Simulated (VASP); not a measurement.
A run of VASP 6.6.1:

File INCAR:

```
SYSTEM = Ga2GeO5
ALGO = Fast
EDIFF = 1E-4
EDIFFG = -0.08
ENCUT = 520
GGA = PE
IBRION = 2
ISIF = 3
ISMEAR = 0
LASPH = .True.
LCHARG = .False.
LREAL = .False.
LWAVE = .False.
NELM = 60
NSW = 24
PREC = Normal
SIGMA = 0.15
```

Contents of KPOINTS:

```
k-points
0
Gamma
  4 4 4
  0 0 0
```

Contents of POSCAR:

```
Ga2GeO5
1.0
   -3.5114269100      3.5114269100      2.3041777900
    3.5114269100     -3.5114269100      2.3041777900
    3.5114269100      3.5114269100     -2.3041777900
Ga Ge O
2 1 5
Direct
    0.7500000000      0.2500000000      0.5000000000
    0.2500000000      0.7500000000      0.5000000000
    0.0000000000      0.0000000000      0.0000000000
    0.9472290200      0.6903150000      0.6375440100
    0.3096850000      0.9472290200      0.2569140200
    0.6903150000      0.0527709800      0.7430859800
    0.0527709800      0.3096850000      0.3624559900
    0.5000000000      0.5000000000      0.0000000000
```

Potentials or basis: VASP PAW PBE potentials, release 64 (Ga_d, Ge_d, O).

Run with:

```bash
$ cat potpaw_PBE.64/Ga_d/POTCAR potpaw_PBE.64/Ge_d/POTCAR potpaw_PBE.64/O/POTCAR > POTCAR
$ mpirun -np 1 vasp_std > vasp.out
```

Hardware: 1 thread of Intel(R) Xeon(R) Platinum 8488C (Sapphire Rapids), on a shared host.

How long does it take, and how much memory?

It took 3.6 min on 1 thread of Intel(R) Xeon(R) Platinum 8488C (Sapphire Rapids), with other jobs on the host, peak memory 0.21 GiB. Counts: scf iterations 79, k points 14, ion steps 8.
